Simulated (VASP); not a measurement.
OSZICAR of a VASP run on PbTe:

**OSZICAR**
```
       N       E                     dE             d eps       ncg     rms          rms(c)
DAV:   1    -0.593981160899E+02   -0.59398E+02   -0.43301E-05  1208   0.260E-02    0.883E-03
DAV:   2    -0.593981127493E+02    0.33406E-05   -0.69692E-06  1160   0.128E-02    0.329E-03
DAV:   3    -0.593981123904E+02    0.35892E-06   -0.28639E-06   960   0.551E-03    0.315E-03
DAV:   4    -0.593981124029E+02   -0.12551E-07   -0.57506E-07   720   0.278E-03
   1 F= -.59398112E+02 E0= -.59398112E+02  d E =-.845102E-17
```

Task: Which electronic solver shows in the log?

Result: It is blocked Davidson (ALGO = Normal, or the opening steps of other solvers). The INCAR had ALGO = Normal.

Task: Can the final energy be trusted as converged?

Result: Self-consistency was reached. It stopped with EDIFF = 1E-6, NELM = 100 (PBE GGA, plane waves, VASP's PBE PAW potentials (set 64)). This is a single-point run with the atoms held fixed, so the energy belongs to the geometry as given, and the log doesn't show whether that geometry is relaxed.

The cell is a thin slab with vacuum, built from PbTe (rock salt): (110) face.
